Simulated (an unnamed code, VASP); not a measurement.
# Be: VASP beside the unnamed code

One calculation is typed for both programs; each brings its own data sets and cutoff. How far apart do they land?

Main program and level: unnamed code; plane waves, with VASP 6.6.1 beside it; single point at PBEsol.

## 1. Starting point

The cell holds 64 atoms: 64 Be. Its edges and angles: a = 9.049 Å, b = 9.049 Å, c = 7.099 Å, α = 90.0°, β = 90.0°, γ = 120.0°. It derives from Be.

## 2. VASP: single point, PBEsol

A single point gives forces, pressure and levels at one fixed geometry, so differences don't come from the geometry; what else differs is listed under the comparison.

Lines of VASP's logs that name or quote its potential files are left out.

File INCAR:

```
SYSTEM = Be
PREC = Normal
ENCUT = 300
EDIFF = 1E-05
NELM = 120
ISMEAR = 1
SIGMA = 0.2
LREAL = Auto
ALGO = Fast
GGA = PS
LORBIT = 11
LWAVE = .FALSE.
LCHARG = .FALSE.
KPAR = 4
NCORE = 2
```

File POSCAR:

```
Be
1.0
    9.0487130680      0.0000000000      0.0000000000
   -4.5243565340      7.8364153884      0.0000000000
    0.0000000000      0.0000000000      7.0988260914
Be
64
Direct
    0.0000000000      0.0000000000      0.0000000000
    0.0000000000      0.0000000000      0.5000000000
    0.0000000000      0.2500000000      0.0000000000
    0.0000000000      0.2500000000      0.5000000000
    0.0000000000      0.5000000000      0.0000000000
    0.0000000000      0.5000000000      0.5000000000
    0.0000000000      0.7500000000      0.0000000000
    0.0000000000      0.7500000000      0.5000000000
    0.2500000000      0.0000000000      0.0000000000
    0.2500000000      0.0000000000      0.5000000000
    0.2500000000      0.2500000000      0.0000000000
    0.2500000000      0.2500000000      0.5000000000
    0.2500000000      0.5000000000      0.0000000000
    0.2500000000      0.5000000000      0.5000000000
    0.2500000000      0.7500000000      0.0000000000
    0.2500000000      0.7500000000      0.5000000000
    0.5000000000      0.0000000000      0.0000000000
    0.5000000000      0.0000000000      0.5000000000
    0.5000000000      0.2500000000      0.0000000000
    0.5000000000      0.2500000000      0.5000000000
    0.5000000000      0.5000000000      0.0000000000
    0.5000000000      0.5000000000      0.5000000000
    0.5000000000      0.7500000000      0.0000000000
    0.5000000000      0.7500000000      0.5000000000
    0.7500000000      0.0000000000      0.0000000000
    0.7500000000      0.0000000000      0.5000000000
    0.7500000000      0.2500000000      0.0000000000
    0.7500000000      0.2500000000      0.5000000000
    0.7500000000      0.5000000000      0.0000000000
    0.7500000000      0.5000000000      0.5000000000
    0.7500000000      0.7500000000      0.0000000000
    0.7500000000      0.7500000000      0.5000000000
    0.0833333333      0.1666666667      0.2500000000
    0.0833333333      0.1666666667      0.7500000000
    0.0833333333      0.4166666667      0.2500000000
    0.0833333333      0.4166666667      0.7500000000
    0.0833333333      0.6666666667      0.2500000000
    0.0833333333      0.6666666667      0.7500000000
    0.0833333333      0.9166666667      0.2500000000
    0.0833333333      0.9166666667      0.7500000000
    0.3333333333      0.1666666667      0.2500000000
    0.3333333333      0.1666666667      0.7500000000
    0.3333333333      0.4166666667      0.2500000000
    0.3333333333      0.4166666667      0.7500000000
    0.3333333333      0.6666666667      0.2500000000
    0.3333333333      0.6666666667      0.7500000000
    0.3333333333      0.9166666667      0.2500000000
    0.3333333333      0.9166666667      0.7500000000
    0.5833333333      0.1666666667      0.2500000000
    0.5833333333      0.1666666667      0.7500000000
    0.5833333333      0.4166666667      0.2500000000
    0.5833333333      0.4166666667      0.7500000000
    0.5833333333      0.6666666667      0.2500000000
    0.5833333333      0.6666666667      0.7500000000
    0.5833333333      0.9166666667      0.2500000000
    0.5833333333      0.9166666667      0.7500000000
    0.8333333333      0.1666666667      0.2500000000
    0.8333333333      0.1666666667      0.7500000000
    0.8333333333      0.4166666667      0.2500000000
    0.8333333333      0.4166666667      0.7500000000
    0.8333333333      0.6666666667      0.2500000000
    0.8333333333      0.6666666667      0.7500000000
    0.8333333333      0.9166666667      0.2500000000
    0.8333333333      0.9166666667      0.7500000000
```

File KPOINTS:

```
Automatic mesh
0
Gamma
5 5 5
0 0 0
```

Potentials, in the order of the species: Be (PBE family, release 64).

Command:

```bash
$ mpirun -np 8 vasp_std
```

Numbers of over 12 decimals in the logs are rounded to 6 here.

The program printed:

```text
[banner, memory and clock lines left out]
running    8 mpi-ranks, on    1 nodes
[...]
|                                                                             |
|               ----> ADVICE to this user running VASP <----                  |
|                                                                             |
|     You enforced a specific xc type in the INCAR file but a different       |
|     [... a line on the potential file left out ...]
|     I HOPE YOU KNOW WHAT YOU ARE DOING!                                     |
|                                                                             |

 LDA part: xc-table for (Slater+PW92), standard interpolation
 POSCAR, INCAR and KPOINTS ok, starting setup
[...]
entering main loop
       N       E                     dE             d eps       ncg     rms          rms(c)
DAV:   1     0.633512220059E+02    0.63351E+02   -0.35221E+04  2910   0.734E+02
DAV:   2    -0.240658476981E+03   -0.30401E+03   -0.28096E+03  3748   0.152E+02
DAV:   3    -0.256605301443E+03   -0.15947E+02   -0.15513E+02  3572   0.317E+01
DAV:   4    -0.256840480926E+03   -0.23518E+00   -0.23343E+00  3675   0.438E+00
[...]
RMM:   9    -0.255765284290E+03   -0.11478E-03   -0.89766E-04  3596   0.701E-02    0.165E-02
RMM:  10    -0.255765277267E+03    0.70231E-05   -0.10686E-04  3019   0.261E-02    0.570E-03
RMM:  11    -0.255765269705E+03    0.75624E-05   -0.24008E-05  2614   0.118E-02
   1 F= -.25576527E+03 E0= -.25577563E+03  d E =0.310730E-01
```

From OUTCAR (step 2):

```text
  Total        0.0753471      0.0753471      0.3285272      0.0000000     -0.0000000     -0.0000000
  in kB        0.2398204      0.2398204      1.0456613      0.0000000     -0.0000000     -0.0000000
  external PRESSURE =       0.5084341 kB  Pullay stress =       0.0000000 kB

 POSITION                                       TOTAL-FORCE (eV/Angst)
 -----------------------------------------------------------------------------------
      0.00000      0.00000      0.00000        -0.000000      0.000000     -0.000000
      0.00000      0.00000      3.54941         0.000000      0.000000      0.000000
     -1.13109      1.95910      0.00000         0.000000      0.000000     -0.000000
     -1.13109      1.95910      3.54941         0.000000      0.000000     -0.000000
     -2.26218      3.91821      0.00000         0.000000      0.000000     -0.000000
     -2.26218      3.91821      3.54941         0.000000      0.000000      0.000000
     -3.39327      5.87731      0.00000        -0.000000      0.000000      0.000000
     -3.39327      5.87731      3.54941        -0.000000      0.000000      0.000000
      2.26218      0.00000      0.00000        -0.000000      0.000000      0.000000
      2.26218      0.00000      3.54941         0.000000      0.000000     -0.000000
      1.13109      1.95910      0.00000        -0.000000      0.000000      0.000000
      1.13109      1.95910      3.54941         0.000000      0.000000     -0.000000
      0.00000      3.91821      0.00000         0.000000      0.000000     -0.000000
      0.00000      3.91821      3.54941         0.000000      0.000000      0.000000
[...]
-----------------------------------------------------------------------------------
    total drift:                               -0.000001      0.000001      0.000000

  FREE ENERGIE OF THE ION-ELECTRON SYSTEM (eV)
  ---------------------------------------------------
  free  energy   TOTEN  =      -255.7652697048 eV

  energy  without entropy=     -255.7963426608  energy(sigma->0) =     -255.77562736

[... 1 further part left out ...]
```

The PAW data sets were made with PBE, which is usual practice but a small mismatch for other functionals.

## 3. The unnamed code: single point, PBEsol

The unnamed code runs on its default PAW (the set named soft_2) files.

The same cell, functional, mesh and smearing now go to the unnamed code, which takes its cutoff from its data sets.

File input.yaml:

```yaml
crystal:
  lattice:
    - [9.048713068, 0.0, 0.0]
    - [-4.524356534, 7.8364153884, 0.0]
    - [0.0, 0.0, 7.0988260914]
  atoms:
    - { symbol: Be, position: [0.0, 0.0, 0.0] }
    - { symbol: Be, position: [0.0, 0.0, 0.5] }
    - { symbol: Be, position: [0.0, 0.25, 0.0] }
    - { symbol: Be, position: [0.0, 0.25, 0.5] }
    - { symbol: Be, position: [0.0, 0.5, 0.0] }
    - { symbol: Be, position: [0.0, 0.5, 0.5] }
    - { symbol: Be, position: [0.0, 0.75, 0.0] }
    - { symbol: Be, position: [0.0, 0.75, 0.5] }
    - { symbol: Be, position: [0.25, 0.0, 0.0] }
    - { symbol: Be, position: [0.25, 0.0, 0.5] }
    - { symbol: Be, position: [0.25, 0.25, 0.0] }
    - { symbol: Be, position: [0.25, 0.25, 0.5] }
    - { symbol: Be, position: [0.25, 0.5, 0.0] }
    - { symbol: Be, position: [0.25, 0.5, 0.5] }
    - { symbol: Be, position: [0.25, 0.75, 0.0] }
    - { symbol: Be, position: [0.25, 0.75, 0.5] }
    - { symbol: Be, position: [0.5, 0.0, 0.0] }
    - { symbol: Be, position: [0.5, 0.0, 0.5] }
    - { symbol: Be, position: [0.5, 0.25, 0.0] }
    - { symbol: Be, position: [0.5, 0.25, 0.5] }
    - { symbol: Be, position: [0.5, 0.5, 0.0] }
    - { symbol: Be, position: [0.5, 0.5, 0.5] }
    - { symbol: Be, position: [0.5, 0.75, 0.0] }
    - { symbol: Be, position: [0.5, 0.75, 0.5] }
    - { symbol: Be, position: [0.75, 0.0, 0.0] }
    - { symbol: Be, position: [0.75, 0.0, 0.5] }
    - { symbol: Be, position: [0.75, 0.25, 0.0] }
    - { symbol: Be, position: [0.75, 0.25, 0.5] }
    - { symbol: Be, position: [0.75, 0.5, 0.0] }
    - { symbol: Be, position: [0.75, 0.5, 0.5] }
    - { symbol: Be, position: [0.75, 0.75, 0.0] }
    - { symbol: Be, position: [0.75, 0.75, 0.5] }
    - { symbol: Be, position: [0.0833333333, 0.1666666667, 0.25] }
    - { symbol: Be, position: [0.0833333333, 0.1666666667, 0.75] }
    - { symbol: Be, position: [0.0833333333, 0.4166666667, 0.25] }
    - { symbol: Be, position: [0.0833333333, 0.4166666667, 0.75] }
    - { symbol: Be, position: [0.0833333333, 0.6666666667, 0.25] }
    - { symbol: Be, position: [0.0833333333, 0.6666666667, 0.75] }
    - { symbol: Be, position: [0.0833333333, 0.9166666667, 0.25] }
    - { symbol: Be, position: [0.0833333333, 0.9166666667, 0.75] }
    - { symbol: Be, position: [0.3333333333, 0.1666666667, 0.25] }
    - { symbol: Be, position: [0.3333333333, 0.1666666667, 0.75] }
    - { symbol: Be, position: [0.3333333333, 0.4166666667, 0.25] }
    - { symbol: Be, position: [0.3333333333, 0.4166666667, 0.75] }
    - { symbol: Be, position: [0.3333333333, 0.6666666667, 0.25] }
    - { symbol: Be, position: [0.3333333333, 0.6666666667, 0.75] }
    - { symbol: Be, position: [0.3333333333, 0.9166666667, 0.25] }
    - { symbol: Be, position: [0.3333333333, 0.9166666667, 0.75] }
    - { symbol: Be, position: [0.5833333333, 0.1666666667, 0.25] }
    - { symbol: Be, position: [0.5833333333, 0.1666666667, 0.75] }
    - { symbol: Be, position: [0.5833333333, 0.4166666667, 0.25] }
    - { symbol: Be, position: [0.5833333333, 0.4166666667, 0.75] }
    - { symbol: Be, position: [0.5833333333, 0.6666666667, 0.25] }
    - { symbol: Be, position: [0.5833333333, 0.6666666667, 0.75] }
    - { symbol: Be, position: [0.5833333333, 0.9166666667, 0.25] }
    - { symbol: Be, position: [0.5833333333, 0.9166666667, 0.75] }
    - { symbol: Be, position: [0.8333333333, 0.1666666667, 0.25] }
    - { symbol: Be, position: [0.8333333333, 0.1666666667, 0.75] }
    - { symbol: Be, position: [0.8333333333, 0.4166666667, 0.25] }
    - { symbol: Be, position: [0.8333333333, 0.4166666667, 0.75] }
    - { symbol: Be, position: [0.8333333333, 0.6666666667, 0.25] }
    - { symbol: Be, position: [0.8333333333, 0.6666666667, 0.75] }
    - { symbol: Be, position: [0.8333333333, 0.9166666667, 0.25] }
    - { symbol: Be, position: [0.8333333333, 0.9166666667, 0.75] }
hamiltonian:
  xc: pbesol
  pseudopotentials: { kind: paw }
kpoints:
  mp_grid: { grid: [5, 5, 5] }
scf:
  occupations: { method: methfessel_paxton, width: 0.2 }
  n_extra_bands: 20
output:
  forces: true
  stress: true
  eigenvalues: true
```

Command:

```bash
$ dft run input.yaml --threads 16 --pin off --max-ram 36864MiB --backend cpu --events-out ev --progress --plain --runs-dir out
```

The program printed:

```text
scf.n_extra_bands = 20 over 64 filled bands (N_el = 128.0): the run solves 84 bands
Engine: dft, aarch64-unknown-linux-gnu
Pseudopotentials: kind: paw
Pseudopotential: Be, paw, valence charge 2, recommended cutoff 420 eV (normal), Be.paw
Functional definition: PBEsol
  exchange = pbesol_x
  correlation = pbesol_c
Crystal: 64 atoms, lattice volume = 503.374 Å³
Basis set: ecut = 420 eV, 9839 PW (Γ), exchange–correlation on 128×128×96 points (8 copies of the dense FFT grid, shifted against one another)
Bands: 84, of which v1, the nominal top of the filled ones, is band 64 counted from 1 (63 counted from 0)
Symmetry: 768 space group operations
Space group: P63/mmc (ITA 194), of the structure as read, at distance tolerance 8.0e-5 Å
k-points: 15 of 125
Non-local potential: Be, projectors of the file, l = 0: 2, l = 1: 2, l = 2: 1
PAW form: soft (Blöchl's): semilocal exchange-correlation on the pseudo side does not see the compensation charge
PAW frozen core: Be, regenerated for the run's functional, and the local potential with it (the file was generated under x = pbe(κ = 0.804, μ = 0.219515), c = pbe(β = 0.066725))
PAW one-centre angular grid: Be, 110 points (default); XC on 64 Gauss nodes
Initial density: superposition of atomic densities (neutral atoms: chi_scale 0, normalization atom), corrected by the library's trained network
Initial wavefunctions: pseudopotential atomic-orbital guess
Functional: x = pbesol(κ = 0.804, μ = 0.123457), c = pbesol(β = 0.046)
SCF iter   1: F=—  HF=-5782.406569 eV  |F-HF|=—  |Δ(HF+E_count)|=         —  Δρ=1.44e-3  dr2=8.10e-3  ethr=1.77e-3  ⟨swp⟩=13.1  Hψ=8795  notcnv=0
preconditioner: auto → Kerker (q_TF=auto, 2.172 Å⁻¹)  [metal: Δε(μ)=0.096 eV  Ē_g=6.931 eV  σ=0.200 eV  W_gap=0.38  n_scr=82 (ndim 8)  ℏωp=18.7 eV  f_vac=0.000  D(μ)=2.65/eV (n_scr^D=8)]
SCF iter   2: F=—  HF=-5782.405243 eV  |F-HF|=—  |Δ(HF+E_count)|=   1.33e-3  S|Δr|=    0.00e0  Δρ=8.81e-4  dr2=3.08e-3  ethr=6.33e-6  ⟨swp⟩=2.3  Hψ=2064  notcnv=0  defer=8
SCF iter   3: F=—  HF=-5782.403507 eV  |F-HF|=—  |Δ(HF+E_count)|=   1.74e-3  S|Δr|=    0.00e0  Δρ=4.51e-5  dr2=7.71e-6  ethr=2.41e-6  ⟨swp⟩=2.0  Hψ=1976  notcnv=0  defer=8
SCF iter   4: F=—  HF=-5782.405646 eV  |F-HF|=—  |Δ(HF+E_count)|=   2.14e-3  S|Δr|=    0.00e0  Δρ=3.50e-6  dr2=2.83e-8  ethr=7.81e-11  ⟨swp⟩=10.5  Hψ=6793  notcnv=0
SCF iter   5: F=-5782.405646 eV  HF=-5782.405646 eV  |F-HF|=1.46e-10  |Δ(HF+E_count)|=   2.03e-9  S|Δr|=    0.00e0  Δρ=1.01e-6  dr2=2.81e-9  ethr=2.21e-11  ⟨swp⟩=1.0  Hψ=2443  notcnv=0
SCF 1 converged in 5 iterations: F = -5782.405646 eV  dr2 = 2.81e-9
  greatest PAW one-centre occupation: 0.361 electrons in one spin orbital (limit 2), on the Be atom at site 63 (counted from 0), in its partial waves of l = 0
SCF converged after 5 iterations
Stability not checked: this state was not tested for a lower state beside it, because cold or Methfessel-Paxton smearing, or corrected tetrahedra, fill the levels in a way that the test cannot read (fill_not_monotonic; see scf.lower_state_search)
Free energy (F): -5782.405646 eV
Harris-Foulkes:  -5782.405646 eV  (|F-HF|=1.46e-10)
Internal energy: -5782.436654 eV  (E = F + TS)
E sigma→0 (E₀):  -5782.413398 eV
Entropy (-TS):   0.031008 eV (0.484 meV/atom)
Fermi energy:    8.048205 eV
Step filling:    the computed levels leave a gap of 0.0000 eV = 0.0 smearing widths at the electron count; against every level under it full and every level over it empty, smearing changes F+E_penalty+E_count by +9.857 meV and its σ→0 estimate by +2.105 meV
--- Per-component energies (eV) ---
  E_band       = 394.085865
  E_kinetic    = 1352.710220
  E_local      = 181.060755  (includes V_loc(G=0)·N_el)
  E_nonlocal   = 283.544214
  E_hartree    = 2.651547
  E_xc         = -1263.747372
  E_vxc        = -1340.964788  (∫ρ·V_xc dr)
  E_paw        = -3663.098537  (= ΣΔE_a)
  E_vpaw       = -87.567590  (= ΣTr[D̂ρ^β])
  E_aug_tail   = -0.000043  (compensation charges beyond the density's cutoff)
  E_ewald      = -2676.167442
  E_core_change = 0.610005  (= ΣΔE_core)
  E_smearing   = 0.031008  (= −TS)
  E_closure    = 0.000000  (closes the sum)
  Σ components = -5782.405646   (vs F -5782.405646, Δ=0.00e0)
--- Forces (eV/Å), atoms counted from 1 ---
  atom   1  Be    -0.00000000    -0.00000000     0.00000000
  atom   2  Be    -0.00000000    -0.00000000     0.00000000
  atom   3  Be    -0.00000000    -0.00000000     0.00000000
  atom   4  Be    -0.00000000    -0.00000000     0.00000000
  atom   5  Be    -0.00000000    -0.00000000     0.00000000
  atom   6  Be    -0.00000000    -0.00000000     0.00000000
  atom   7  Be    -0.00000000    -0.00000000     0.00000000
  atom   8  Be    -0.00000000    -0.00000000     0.00000000
  atom   9  Be    -0.00000000    -0.00000000     0.00000000
  atom  10  Be    -0.00000000    -0.00000000     0.00000000
  atom  11  Be     0.00000000    -0.00000000     0.00000000
  atom  12  Be     0.00000000    -0.00000000     0.00000000
  atom  13  Be     0.00000000    -0.00000000     0.00000000
  atom  14  Be     0.00000000    -0.00000000     0.00000000
  atom  15  Be     0.00000000    -0.00000000     0.00000000
  atom  16  Be     0.00000000    -0.00000000     0.00000000
  atom  17  Be     0.00000000    -0.00000000     0.00000000
  atom  18  Be     0.00000000    -0.00000000     0.00000000
  atom  19  Be     0.00000000    -0.00000000     0.00000000
  atom  20  Be    -0.00000000    -0.00000000     0.00000000
  atom  21  Be     0.00000000    -0.00000000     0.00000000
  atom  22  Be     0.00000000    -0.00000000     0.00000000
  atom  23  Be     0.00000000    -0.00000000     0.00000000
  atom  24  Be     0.00000000    -0.00000000     0.00000000
[...]
atom  57  Be    -0.00000000     0.00000000    -0.00000000
  atom  58  Be    -0.00000000     0.00000000    -0.00000000
  atom  59  Be    -0.00000000     0.00000000    -0.00000000
  atom  60  Be     0.00000000     0.00000000    -0.00000000
  atom  61  Be     0.00000000     0.00000000    -0.00000000
  atom  62  Be     0.00000000     0.00000000    -0.00000000
  atom  63  Be     0.00000000     0.00000000    -0.00000000
  atom  64  Be    -0.00000000     0.00000000    -0.00000000
  max |Σ_I F_I| component: 2.72e-17 eV/Å
--- Stress (GPa, compression-positive) ---
       -0.377199      -0.000000       0.000000
        0.000000      -0.377199       0.000000
        0.000000       0.000000      -0.367860
  P = ⅓ Tr σ = -0.3741 GPa (-3.741 kbar)
--- Band table (eV; the first three rows and the last of 15) ---
  k-point 0: bands = [... 60 lower, 8.9443, 8.9443, 8.9443, 8.9443, 9.3561, 9.5108, 9.5108, 9.5108, ... 16 higher]
  k-point 1: bands = [... 60 lower, 8.2713, 8.2713, 8.2713, 8.2713, 9.8919, 9.8919, 9.8919, 9.9857, ... 16 higher]
  k-point 2: bands = [... 60 lower, 7.1710, 7.1710, 7.1710, 7.1710, 10.2929, 10.2929, 10.2929, 10.2929, ... 16 higher]
  k-point 14: bands = [... 60 lower, 6.2530, 6.2530, 6.7672, 6.7805, 7.7280, 7.7314, 9.7045, 9.9912, ... 16 higher]
```

Wall time 6.6 s (16 threads of Arm Neoverse V2, shared host); peak memory 5.4 GiB; 94 s of CPU time.

Reading the cycles: dr2 is the Hartree energy of the density residual (eV), the measure of convergence; HF is the Harris–Foulkes estimate of the energy, which meets the free energy F at convergence.

The run ends at a pressure of -0.37 GPa.

## 4. Differences

Known differences besides the PAW data sets themselves: the cutoff is 420 eV in the unnamed code and 300 eV in VASP (PREC = Normal, projectors in real space); the unnamed code makes its cores anew for this functional, VASP keeps those of its PBE data sets; VASP leaves aspherical gradient terms in its spheres out (LASPH is not set), the unnamed code keeps them. Total energies have different zeros and are not compared.

Both answers:

```csv
quantity,unnamed code,VASP,difference
pressure (GPa),-0.37,0.05,-0.42
```

## 5. What came out

```
difference in pressure (single point, PBEsol) : -0.42 GPa
```

**Reading.** The difference in pressure is -0.42 GPa (single point, PBEsol), within the 1 GPa picked in this series as the mark of a large difference. Differences of this kind measure data sets and numerical settings, not the functional's error against experiment.

[Lines on the potential files, build, host, timing and source positions are cut from VASP's logs without a mark.]

[Logs are printed without paths, hosts, clocks, repeated set-up lines and the standing remarks that a program may print on its own settings, such as how far it seeks lower states.]

[Hosts, paths, dates, database ids (printed as entryN), source tags and the programs' standing remarks are cut or masked in the printed files.]
